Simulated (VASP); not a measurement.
Consider the following.

```xyz
16
Lattice="3.1668 0.0000 0.0000 0.0000 3.1668 0.0000 0.0000 0.0000 32.9766" Properties=species:S:1:pos:R:3 pbc="T T T"
Ta     0.0000     1.5834     8.6509
Ta     1.5834     0.0000    10.8901
Ta     0.0000     1.5834    13.1294
Ta     1.5834     0.0000    15.3687
Ta     0.0000     1.5834    17.6079
Ta     1.5834     0.0000    19.8472
Ta     0.0000     1.5834    22.0865
Ta     1.5834     0.0000    24.3258
C      0.0000     1.5834    10.8901
C      1.5834     0.0000     8.6509
C      0.0000     1.5834    15.3687
C      1.5834     0.0000    13.1294
C      0.0000     1.5834    19.8472
C      1.5834     0.0000    17.6079
C      0.0000     1.5834    24.3258
C      1.5834     0.0000    22.0865
```

Level of theory: PBE GGA, VASP's PBE PAW potentials (set 64) (plane waves; VASP 6.6.1). Run with PREC = Normal, EDIFF = 1E-5, 450 eV cut-off, 9×9×1 Γ-centred mesh, first-order Methfessel-Paxton smearing of 0.10 eV, potentials Ta_pv C.

At this cut-off the stress carries a Pulay error, which pulls relaxed volumes low.

Problem. The ions are relaxed. What does this cell relax into?

Solution. 
```xyz
16
Lattice="3.1668 0.0000 0.0000 0.0000 3.1668 0.0000 0.0000 0.0000 32.9766" Properties=species:S:1:pos:R:3 pbc="T T T"
Ta     0.0000     1.5834     8.7691
Ta     1.5834     3.1668    10.9029
Ta     3.1668     1.5834    13.1116
Ta     1.5834     0.0000    15.3951
Ta     0.0000     1.5834    17.5815
Ta     1.5834     0.0000    19.8651
Ta     0.0000     1.5834    22.0737
Ta     1.5834     0.0000    24.2075
C      0.0000     1.5834    10.8651
C      1.5834     0.0000     8.5713
C      0.0000     1.5834    15.3440
C      1.5834     3.1668    13.1312
C      0.0000     1.5834    19.8454
C      1.5834     3.1668    17.6326
C      0.0000     1.5834    24.4053
C      1.5834     0.0000    22.1116
```

Problem. How much energy does the relaxation gain?

Solution. The energy (σ→0) changes by -30.1 meV/atom, in 6 ionic steps.

| step | E(σ→0) (eV) | max force (eV/Å) | pressure (GPa) | volume (Å³) |
|---|---|---|---|---|
| 1 | -175.1650 | 2.530 | -3.01 | 330.71 |
| 2 | -175.6110 | 0.615 | -1.80 | 330.71 |
| 3 | -175.6218 | 0.311 | -2.01 | 330.71 |
| 4 | -175.6406 | 0.132 | -2.09 | 330.71 |
| 5 | -175.6443 | 0.095 | -2.13 | 330.71 |
| 6 | -175.6459 | 0.028 | -2.09 | 330.71 |

The cell is a thin slab with vacuum, built from TaC (rock salt): (100) face.
